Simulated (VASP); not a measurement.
Method: r2SCAN meta-GGA, VASP's PBE PAW potentials (set 64) (plane waves; VASP).

VASP ran on this input.

INCAR:
```
SYSTEM = TlCl
PREC = Accurate; ENCUT = 520; LREAL = F
LASPH = T
EDIFF = 1E-7; NELM = 100; ALGO = Normal
LMAXMIX = 4; LMIXTAU = T
ISMEAR = 0; SIGMA = 0.05
METAGGA = R2SCAN
ISIF = 2
LWAVE = F; LCHARG = F
```

KPOINTS:
```
Automatic
0
Gamma
 7 7 7
0 0 0
```

### POSCAR
```
TlCl
1
    3.7581519733     0.0000000000     0.0000000000
    0.0000000000     3.7581519733     0.0000000000
    0.0000000000     0.0000000000     3.7581519733
Tl Cl
1 1
Direct
  0.0000000000   0.0000000000   0.0000000000
  0.5000000000   0.5000000000   0.5000000000
```

POTCAR, in this order: Tl_d Cl (PBE.64 set). Program: vasp_std.

What does the run give for the energy per atom (σ→0), pressure?

```json
{
  "energy per atom (σ→0)": "-30.764 eV/atom",
  "pressure": "2.01 GPa"
}
```

OSZICAR:
```
...
DAV:  15    -0.615280147118E+02   -0.81718E-04   -0.18228E-04   596   0.118E-01    0.987E-02
DAV:  16    -0.615280031321E+02    0.11580E-04   -0.14445E-05   626   0.298E-02    0.624E-02
DAV:  17    -0.615279997536E+02    0.33785E-05   -0.56583E-05   572   0.507E-02    0.131E-02
DAV:  18    -0.615280030716E+02   -0.33180E-05   -0.20537E-06   572   0.140E-02    0.130E-02
DAV:  19    -0.615280041748E+02   -0.11032E-05   -0.12199E-06   584   0.894E-03    0.428E-03
DAV:  20    -0.615280043053E+02   -0.13049E-06   -0.38671E-07   584   0.473E-03    0.959E-04
DAV:  21    -0.615280044010E+02   -0.95636E-07   -0.64413E-08   424   0.338E-03
   1 F= -.61528004E+02 E0= -.61528004E+02  d E =-.201280E-12
```

The compound is TlCl in the CsCl type structure. This cell is one point of a volume scan, at 0.94 of the reference volume.
